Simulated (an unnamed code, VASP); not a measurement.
# SnTe (honeycomb SnTe monolayer): VASP beside the unnamed code

One calculation is typed for both programs; each brings its own data sets. How far apart do they land? The cell is taken from a series of runs on this material, whose earlier steps may have relaxed, scaled, displaced or heated it; both programs get it as it stands.

Main program and level: unnamed code; plane waves, with VASP 6.6.1 beside it; PBE with D3(BJ).

### 1. Set-up

The cell holds 2 atoms: 1 Te and 1 Sn. Its edges and angles: a = 4.118 Å, b = 4.118 Å, c = 19.709 Å, α = 90.0°, β = 90.0°, γ = 120.0°. Vacuum lies along c.

As a file:

```xyz
2
Lattice="4.1182 0.0000 0.0000 -2.0591 3.5665 0.0000 0.0000 0.0000 19.7095" Properties=species:S:1:pos:R:3
Te    2.0591    1.1888    9.0000
Sn    0.0000    2.3776   10.7095
```

### 2. VASP: single point, PBE with D3(BJ)

A single point takes one fixed geometry, so differences don't come from the geometry; what else differs is listed under the comparison.

Lines of VASP's logs that name or quote its potential files are left out.

The input, INCAR:

```
SYSTEM = SnTe
PREC = Accurate
ENCUT = 400
EDIFF = 1E-06
NELM = 120
ISMEAR = -1
SIGMA = 0.02585
LREAL = .FALSE.
ALGO = Normal
GGA = PE
IVDW = 12
NBANDS = 16
LORBIT = 11
LWAVE = .FALSE.
LCHARG = .FALSE.
ISIF = 2
LDIPOL = .TRUE.
IDIPOL = 3
DIPOL = 0.5 0.5 0.5
LVHAR = .TRUE.
LASPH = .TRUE.
GGA_COMPAT = .FALSE.
EFERMI = MIDGAP
NELMDL = -8
```

The input, POSCAR:

```
SnTe
1.0
    4.1181843474      0.0000000000      0.0000000000
   -2.0590921737      3.5664522623      0.0000000000
    0.0000000000      0.0000000000     19.7094875868
Te Sn
1 1
Direct
    0.6666666667      0.3333333333      0.4566328759
    0.3333333334      0.6666666666      0.5433671241
```

The input, KPOINTS:

```
Automatic mesh
0
Gamma
12 12 1
0 0 0
```

Potentials, in the order of the species: Te and Sn_d (PBE family, release 64).

The run is started by

```sh
> mpirun -np 1 vasp_std
```

Numbers of over 12 decimals in the logs are rounded to 6 here.

Log:

```text
[banner, memory and clock lines left out]
running    1 mpi-ranks, on    1 nodes
 distrk:  each k-point on    1 cores,    1 groups
 distr:  one band on    1 cores,    1 groups

 POSCAR found type information on POSCAR TeSn
 POSCAR found :  2 types and       2 ions
 LDA part: xc-table for (Slater+PW92), standard interpolation
 POSCAR, INCAR and KPOINTS ok, starting setup
 FFT: planning ... GRIDC
 FFT: planning ... GRID_SOFT
 FFT: planning ... GRID
 WAVECAR not read
 entering main loop
       N       E                     dE             d eps       ncg     rms          rms(c)
DAV:   1     0.937072413298E+02    0.93707E+02   -0.77008E+03   760   0.773E+02
DAV:   2     0.578531436027E+00   -0.93129E+02   -0.91605E+02   744   0.193E+02
DAV:   3    -0.716346312089E+01   -0.77420E+01   -0.77257E+01   824   0.634E+01
DAV:   4    -0.739702259600E+01   -0.23356E+00   -0.23354E+00   864   0.126E+01
DAV:   5    -0.740019354301E+01   -0.31709E-02   -0.31709E-02   968   0.135E+00
DAV:   6    -0.740028282106E+01   -0.89278E-04   -0.89278E-04   912   0.148E-01
DAV:   7    -0.740028559859E+01   -0.27775E-05   -0.27775E-05   992   0.270E-02
DAV:   8    -0.740028568063E+01   -0.82046E-07   -0.82090E-07   712   0.406E-03    0.469E+00
DAV:   9    -0.732068542354E+01    0.79600E-01   -0.34746E-01   832   0.280E+00    0.313E+00
DAV:  10    -0.731159546261E+01    0.90900E-02   -0.12575E-01   704   0.182E+00    0.625E-01
DAV:  11    -0.730921586075E+01    0.23796E-02   -0.16371E-02   784   0.639E-01    0.307E-01
DAV:  12    -0.730873337242E+01    0.48249E-03   -0.28992E-03   840   0.281E-01    0.989E-02
DAV:  13    -0.730871976289E+01    0.13610E-04   -0.27306E-04   792   0.101E-01    0.371E-02
DAV:  14    -0.730866391551E+01    0.55847E-04   -0.15074E-04   808   0.495E-02    0.289E-02
[...]
DAV:  18    -0.730891920980E+01   -0.10425E-03   -0.12466E-05   664   0.145E-02    0.367E-03
DAV:  19    -0.730893119515E+01   -0.11985E-04   -0.51566E-07   632   0.378E-03    0.221E-03
DAV:  20    -0.730894443474E+01   -0.13240E-04   -0.78101E-07   528   0.427E-03    0.202E-03
DAV:  21    -0.730894935263E+01   -0.49179E-05   -0.58705E-07   552   0.249E-03    0.150E-03
DAV:  22    -0.730895080394E+01   -0.14513E-05   -0.13018E-07   600   0.312E-03    0.499E-04
DAV:  23    -0.730895375454E+01   -0.29506E-05   -0.83392E-08   592   0.113E-03    0.621E-04
DAV:  24    -0.730895563855E+01   -0.18840E-05   -0.67451E-08   560   0.939E-04    0.802E-04
DAV:  25    -0.730895630767E+01   -0.66911E-06   -0.25155E-08   536   0.523E-04
   1 F= -.77479301E+01 E0= -.77479301E+01  d E =-.153819E-15
```

Parts of OUTCAR (step 2):

```text
ion  position               nearest neighbor table
   1  0.667  0.333  0.457-   2 2.93   2 2.93   2 2.93
   2  0.333  0.667  0.543-   1 2.93   1 2.93   1 2.93

  LATTYP: Found a hexagonal cell.
 ALAT       =     4.1181843474
 C/A-ratio  =     4.7859653488

 Subroutine GETGRP returns: Found  6 space group operations
 (whereof  6 operations were pure point group operations)

The static configuration has the point symmetry C_3v.

 Found     19 irreducible k-points:

   k-points           NKPTS =     19   k-points in BZ     NKDIM =     19   number of bands    NBANDS=     16

   dimension x,y,z NGX =    28 NGY =   28 NGZ =  140
   dimension x,y,z NGXF=    56 NGYF=   56 NGZF=  280

   ENCUT  =  400.0 eV  29.40 Ry    5.42 a.u.   6.72  6.72 32.14*2*pi/ulx,y,z

   NELECT =      20.0000    total number of electrons

 k-points in reciprocal lattice and weights: Automatic mesh
   0.00000000  0.00000000  0.00000000       0.007
   0.08333333  0.00000000  0.00000000       0.042
   0.16666667  0.00000000  0.00000000       0.042
   0.25000000  0.00000000  0.00000000       0.042
   0.33333333  0.00000000  0.00000000       0.042
   0.41666667  0.00000000  0.00000000       0.042
   0.50000000  0.00000000  0.00000000       0.021
   0.08333333  0.08333333  0.00000000       0.042
   0.16666667  0.08333333  0.00000000       0.083
[...]
0.33333333  0.25000000  0.00000000       0.083
   0.33333333  0.33333333  0.00000000       0.014

 dipolmoment           0.000000      0.000000     -0.039933 electrons x Angstroem

 average (electrostatic) potential at core
       1 -96.3937       2-109.1018

 E-fermi :  -1.8815

 k-point     1 :       0.0000    0.0000    0.0000
  band No.  band energies     occupation
    ...
      6     -14.1071      2.00000
      7      -8.4606      2.00000
      8      -3.2363      2.00000
      9      -2.7642      2.00000
     10      -2.7642      2.00000
     11      -0.5965      0.00000
     12       0.9809      0.00000
     13       0.9809      0.00000
     14       1.8256      0.00000
     15       2.1797      0.00000
    ...

 k-point     2 :       0.0833    0.0000    0.0000
  band No.  band energies     occupation
    ...
      6     -14.0467      2.00000
      7      -8.4423      2.00000
      8      -3.3991      2.00000
      9      -3.1024      2.00000
     10      -2.8834      2.00000
     11      -0.2490      0.00000
     12       0.7905      0.00000
     13       1.0798      0.00000
     14       1.9304      0.00000
     15       2.2729      0.00000
    ...

 k-point     3 :       0.1667    0.0000    0.0000
  band No.  band energies     occupation
    ...
      6     -13.8713      2.00000
      7      -8.4128      2.00000
      8      -4.2707      2.00000
      9      -3.1697      2.00000
     10      -3.0865      2.00000
     11      -0.3561      0.00000
     12       0.9534      0.00000
     13       1.2671      0.00000
     14       2.2041      0.00000
     15       2.5020      0.00000
    ...

 Edisp (eV)   -0.43897

  Total      -0.01043    -0.01043     0.03215     0.00000     0.00000     0.00000
  in kB      -0.05773    -0.05773     0.17793     0.00000     0.00000     0.00000
  external pressure =        0.02 kB  Pullay stress =        0.00 kB

  energy-cutoff  :      400.00
  volume of cell :      289.48
      direct lattice vectors                 reciprocal lattice vectors
     4.118184347  0.000000000  0.000000000     0.242825458  0.140195344  0.000000000
    -2.059092174  3.566452262  0.000000000     0.000000000  0.280390687  0.000000000
     0.000000000  0.000000000 19.709487587     0.000000000  0.000000000  0.050736986

 POSITION                                       TOTAL-FORCE (eV/Angst)
 -----------------------------------------------------------------------------------
      2.05909      1.18882      9.00000         0.000000      0.000000     -0.030680
      0.00000      2.37763     10.70949        -0.000000     -0.000000      0.030680
 -----------------------------------------------------------------------------------
    total drift:                               -0.000001      0.000000      0.000178

  FREE ENERGIE OF THE ION-ELECTRON SYSTEM (eV)
  ---------------------------------------------------
  free  energy   TOTEN  =        -7.7479301219 eV

  energy  without entropy=       -7.7479301219  energy(sigma->0) =       -7.74793012

 vacuum level on the upper side and lower side of the slab         2.145         2.636

 total charge
# of ion       s       p       d       tot
------------------------------------------
    1        1.390   1.962   0.025   3.376
    2        1.316   0.865   9.968  12.149
--------------------------------------------------
tot          2.706   2.827   9.992  15.525

[... 3 further parts left out ...]
```

### 3. The unnamed code: single point, PBE with D3(BJ)

The unnamed code runs on its PAW soft_1 files.

The same cell, functional, mesh and smearing now go to the unnamed code, which takes its cutoff from its data sets.

The input, input.yaml:

```yaml
crystal:
  lattice:
    - [4.1181843474, 0.0, 0.0]
    - [-2.0590921737, 3.5664522623, 0.0]
    - [0.0, 0.0, 19.7094875868]
  atoms:
    - { symbol: Te, position: [0.6666666667, 0.3333333333, 0.4566328759] }
    - { symbol: Sn, position: [0.3333333333, 0.6666666667, 0.5433671241] }
kpoints:
  mp_grid: { grid: [12, 12, 1] }
  band_path:
    path: [[0, 0, 0], [0.5, 0, 0], [0.33333333, 0.33333333, 0], [0, 0, 0]]
    npoints: 16
hamiltonian:
  xc: pbe
  dispersion: d3bj
  pseudopotentials: { kind: paw, paw: { folder: soft_1 } }
scf:
  occupations: { method: fermi_dirac, width: 0.02585 }
  convergence: { dr2_threshold: 1.0e-10 }
efield:
  axis: 3
  dipole_correction: true
  ramp_position: 0.97
  ramp_width: 0.06
  amplitude: 0
output:
  dos: { projected: true, e_range: [-6, 5] }
  write_potential: true
  write_density: true
  volumetric_format: npy
  elf: true
```

The run is started by

```sh
> dft run input.yaml --threads 2 --pin off --max-ram 3072MiB --backend cpu --events-out ev --progress --plain --runs-dir out
```

Log:

```text
Engine: dft, aarch64-unknown-linux-gnu
Pseudopotentials: kind: paw
Pseudopotential: Te, paw, valence charge 16, recommended cutoff 420 eV (normal), soft_1/Te.paw
Pseudopotential: Sn, paw, valence charge 14, recommended cutoff 420 eV (normal), soft_1/Sn.paw
Functional definition: PBE
  parameter kappa = 0.804
  parameter beta = 0.066725
  exchange = pbe_x(kappa = kappa, mu = beta*pi^2/3)
  correlation = pbe_c(beta = beta)
Crystal: 2 atoms, lattice volume = 289.479 Å³
Basis set: ecut = 420 eV, 5621 PW (Γ)
Bands: 19, of which v1, the nominal top of the filled ones, is band 15 counted from 1 (14 counted from 0)
Symmetry: 6 space group operations
Space group: P3m1 (ITA 156), of the structure as read, at distance tolerance 6.6e-5 Å
k-points: 19 of 144 (time reversal used)
Non-local potential: Te, projectors of the file, l = 0: 2, l = 1: 2, l = 2: 2, l = 3: 1
Non-local potential: Sn, projectors of the file, l = 0: 2, l = 1: 2, l = 2: 2, l = 3: 1
PAW form: soft (Blöchl's): semilocal exchange-correlation on the pseudo side does not see the compensation charge
PAW one-centre angular grid: Te, 590 points (default); XC on 64 Gauss nodes
PAW one-centre angular grid: Sn, 590 points (default); XC on 64 Gauss nodes
Initial density: superposition of atomic densities (neutral atoms: chi_scale 0, normalization atom)
Initial wavefunctions: pseudopotential atomic-orbital guess
Functional: x = pbe(κ = 0.804, μ = 0.219515), c = pbe(β = 0.066725)
iter 1 solved again at ethr=1.69e-3 eV; its pass at ethr=3.10e-3 eV (dr2=5.07e-1 eV) is discarded
SCF iter   1: F=—  HF=-13005.190813 eV  |F-HF|=—  |Δ(HF+E_count)|=         —  Δρ=8.82e-3  dr2=5.02e-1  ethr=1.69e-3  p=0.000 e·Å  D=4.51e-7 V/Å  ΔV_dip=-0.00 eV  dr2_dipole=4.40e-2  V_vac-E_F(+/−)=4.90/4.90 eV  ⟨swp⟩=1.0  Hψ=2999  notcnv=0
efield: sawtooth ramp at fractional position 0.9700 (set: `efield.ramp_position`, or a place that a band, a saddle search or an elastic batch's reference lends), width 0.0600; the density the first Hamiltonian is built on has a dipole p = 0.000 e·Å; the dipole correction subtracts the counter field D = 4.51e-7 V/Å, which shifts the + side's vacuum level by -0.00 eV against the − side's; the planar-averaged density in the ramp window peaks in size at 8.3e-7 e/Å³
preconditioner: auto → Resta (q_TF=auto, 1.870 Å⁻¹)  ε∞=1.7  [insulator: Δε(μ)=2.047 eV  Ē_g=8.206 eV  σ=0.026 eV  W_gap=1.00  n_scr=28 (ndim 8)  ℏωp=6.9 eV  f_vac=0.693  D(μ)=0.00/eV (n_scr^D=0)  ε∞_Penn≈1.7  vacuum switching on, ρ_ref=4.9e-3 e/Å³]
SCF iter   2: F=—  HF=-13005.194864 eV  |F-HF|=—  |Δ(HF+E_count)|=   4.05e-3  Δρ=6.23e-3  dr2=6.54e-1  ethr=1.67e-3  p=0.113 e·Å  D=7.09e-2 V/Å  ΔV_dip=-1.40 eV  dr2_dipole=1.42e-1  V_vac-E_F(+/−)=3.78/5.17 eV  ⟨swp⟩=3.9  Hψ=944  notcnv=0
SCF iter   3: F=—  HF=-13005.122731 eV  |F-HF|=—  |Δ(HF+E_count)|=   7.21e-2  Δρ=3.89e-3  dr2=1.13e-1  ethr=1.67e-3  p=0.011 e·Å  D=6.58e-3 V/Å  ΔV_dip=-0.13 eV  dr2_dipole=1.67e-2  V_vac-E_F(+/−)=4.46/4.59 eV  ⟨swp⟩=3.5  Hψ=681  notcnv=0
SCF iter   4: F=—  HF=-13005.111496 eV  |F-HF|=—  |Δ(HF+E_count)|=   1.12e-2  Δρ=1.42e-3  dr2=1.09e-2  ethr=3.77e-4  p=0.032 e·Å  D=1.98e-2 V/Å  ΔV_dip=-0.39 eV  dr2_dipole=1.34e-3  V_vac-E_F(+/−)=4.16/4.55 eV  ⟨swp⟩=2.7  Hψ=528  notcnv=0
SCF iter   5: F=—  HF=-13005.111399 eV  |F-HF|=—  |Δ(HF+E_count)|=   9.70e-5  Δρ=2.80e-4  dr2=1.65e-4  ethr=3.63e-5  p=0.039 e·Å  D=2.46e-2 V/Å  ΔV_dip=-0.48 eV  dr2_dipole=8.18e-7  V_vac-E_F(+/−)=4.04/4.52 eV  ⟨swp⟩=3.1  Hψ=514  notcnv=0
SCF iter   6: F=—  HF=-13005.111556 eV  |F-HF|=—  |Δ(HF+E_count)|=   1.57e-4  Δρ=7.14e-5  dr2=1.19e-5  ethr=5.49e-7  p=0.040 e·Å  D=2.48e-2 V/Å  ΔV_dip=-0.49 eV  dr2_dipole=7.28e-7  V_vac-E_F(+/−)=4.03/4.52 eV  ⟨swp⟩=3.1  Hψ=633  notcnv=0
SCF iter   7: F=—  HF=-13005.111568 eV  |F-HF|=—  |Δ(HF+E_count)|=   1.11e-5  Δρ=1.20e-5  dr2=7.17e-7  ethr=3.98e-8  p=0.040 e·Å  D=2.50e-2 V/Å  ΔV_dip=-0.49 eV  dr2_dipole=7.44e-9  V_vac-E_F(+/−)=4.02/4.52 eV  ⟨swp⟩=2.1  Hψ=461  notcnv=0
SCF iter   8: F=—  HF=-13005.111586 eV  |F-HF|=—  |Δ(HF+E_count)|=   1.81e-5  Δρ=3.04e-6  dr2=4.91e-8  ethr=2.39e-9  p=0.040 e·Å  D=2.50e-2 V/Å  ΔV_dip=-0.49 eV  dr2_dipole=9.85e-11  V_vac-E_F(+/−)=4.02/4.52 eV  ⟨swp⟩=2.0  Hψ=548  notcnv=0
SCF iter   9: F=—  HF=-13005.111586 eV  |F-HF|=—  |Δ(HF+E_count)|=   3.29e-8  Δρ=1.14e-6  dr2=3.48e-9  ethr=1.64e-10  p=0.040 e·Å  D=2.50e-2 V/Å  ΔV_dip=-0.49 eV  dr2_dipole=4.30e-13  V_vac-E_F(+/−)=4.02/4.52 eV  ⟨swp⟩=2.0  Hψ=546  notcnv=0
SCF iter  10: F=—  HF=-13005.111586 eV  |F-HF|=—  |Δ(HF+E_count)|=   4.91e-9  Δρ=2.10e-7  dr2=2.03e-10  ethr=1.16e-11  p=0.040 e·Å  D=2.50e-2 V/Å  ΔV_dip=-0.49 eV  dr2_dipole=8.16e-13  V_vac-E_F(+/−)=4.02/4.52 eV  ⟨swp⟩=2.1  Hψ=464  notcnv=0
SCF iter  11: F=-13005.111586 eV  HF=-13005.111586 eV  |F-HF|=3.64e-12  |Δ(HF+E_count)|=  1.35e-10  Δρ=5.65e-8  dr2=2.36e-11  ethr=1.00e-12  p=0.040 e·Å  D=2.50e-2 V/Å  ΔV_dip=-0.49 eV  dr2_dipole=2.59e-12  V_vac-E_F(+/−)=4.02/4.52 eV  ⟨swp⟩=4.1  Hψ=1078  notcnv=0
SCF 1 converged in 11 iterations: F = -13005.111586 eV  dr2 = 2.36e-11
  greatest PAW one-centre occupation: 0.998 electrons in one spin orbital (limit 2), on the Te atom at site 0 (counted from 0), in its partial waves of l = 2
NSCF: frozen V_eff on 49 k-points
efield: sawtooth ramp at fractional position 0.9700 (kept from the solve that this one continues, or follows in the run), width 0.0600; the density the first Hamiltonian is built on has a dipole p = 0.040 e·Å; the dipole correction subtracts the counter field D = 2.50e-2 V/Å, which shifts the + side's vacuum level by -0.49 eV against the − side's; the planar-averaged density in the ramp window peaks in size at 8.3e-7 e/Å³
WARN: The output density's exchange-correlation potential varies sharply where the density is thin. Do not read a vacuum level from v_tot or v_xc, or from such a field of the output density. On a cell that repeats whose density bears no net charge and no dipole along the vacuum's axis use v_es (v_loc + v_h of the components); under efield.dipole_correction with no amplitude use v_es + v_field, which holds any externa [...]
SCF converged after 11 iterations
Free energy (F): -13005.111586 eV
Harris-Foulkes:  -13005.111586 eV  (|F-HF|=3.64e-12)
Internal energy: -13005.111586 eV  (E = F + TS)
E sigma→0 (E₀):  -13005.111586 eV
Fermi energy:    -1.288433 eV
Dipole field:    D = 0.024965 V/Å  (p = 0.039938 e·Å, saw-weighted, corrected)
Work function:   Φ+ = 4.0247 eV   Φ− = 4.5167 eV
Levels:          The Fermi level and band energies are counted from a zero that moves with the ramp; work functions are not
--- Per-component energies (eV) ---
  E_band       = -672.766633
  E_kinetic    = 337.941674
  E_local      = -15246.139367  (includes V_loc(G=0)·N_el)
  E_nonlocal   = 211.047383
  E_hartree    = 7461.648440
  E_xc         = -247.097260
  E_vxc        = -180.263107  (∫ρ·V_xc dr)
  E_paw        = -9040.024270  (= ΣΔE_a)
  E_vpaw       = -718.694316  (= ΣTr[D̂ρ^β])
  E_aug_tail   = 0.000389  (compensation charges beyond the density's cutoff)
  E_efield     = 0.000499  (sawtooth field / dipole correction)
  E_vefield    = 0.043674  (∫n·V_field dr)
  E_ewald      = 3517.949953
  E_disp       = -0.439025  (pairwise vdW)
  E_smearing   = -0.000000  (= −TS)
  E_closure    = -0.000000  (closes the sum)
  Σ components = -13005.111586   (vs F -13005.111586, Δ=0.00e0)
--- Band table (eV; the first three rows and the last of 19) ---
  k-point 0: bands = [... 11 lower, -7.8744, -2.6477, -2.1568, -2.1568, 0.0301, 1.5890, 1.5890, 2.4102]
  k-point 1: bands = [... 11 lower, -7.8555, -2.7935, -2.5098, -2.2757, 0.3726, 1.3970, 1.6865, 2.5152]
  k-point 2: bands = [... 11 lower, -7.8238, -3.6591, -2.5615, -2.5005, 0.2554, 1.5611, 1.8703, 2.7906]
  k-point 18: bands = [... 11 lower, -8.4607, -5.2292, -4.0445, -3.2370, -0.3125, 1.4345, 2.0103, 4.8135]
```

The job ended after 13 s (2 threads of Arm Neoverse V1, shared host; peak memory 0.49 GiB).

### 4. Differences

Known differences besides the potentials themselves: the data sets hold 30 valence electrons in the unnamed code (on its PAW soft_1 files) and 20 in VASP; the cutoff is 420 eV in the unnamed code and 400 eV in VASP. Total energies have different zeros and are not compared.

Compared:

```tsv
quantity	unnamed code	VASP	difference
gap on the k mesh (eV)	1.765	1.765	0.000
```

A gap on the mesh is an upper bound, since the band edges may lie between its points. Where the cell holds vacuum, a pressure given here is an average over it and none of the material.

### 5. Outcome

```
difference in gap on the k mesh (single point, PBE with D3(BJ)) : -3.1e-4 eV
```

**Reading.** The difference in gap on the k mesh is -3.1e-4 eV (single point, PBE with D3(BJ)), within the 0.08 eV picked in this series as the mark of a large difference. The data sets hold unlike numbers of valence electrons (30 in the unnamed code and 20 in VASP), so part of the differences may come from the potentials. How closely two codes agree says nothing of how well the functional describes the real material.

[Lines on the potential files, build, host, timing and source positions are cut from VASP's logs without a mark.]

[Logs are printed without paths, hosts, clocks, repeated set-up lines and the standing remarks that a program may print on its own settings, such as how far it seeks lower states.]

[Hosts, paths, dates, database ids (printed as entryN), source tags and the programs' standing remarks are cut or masked in the printed files.]

[VASP runs that did not converge can be left out without a line of their own.]
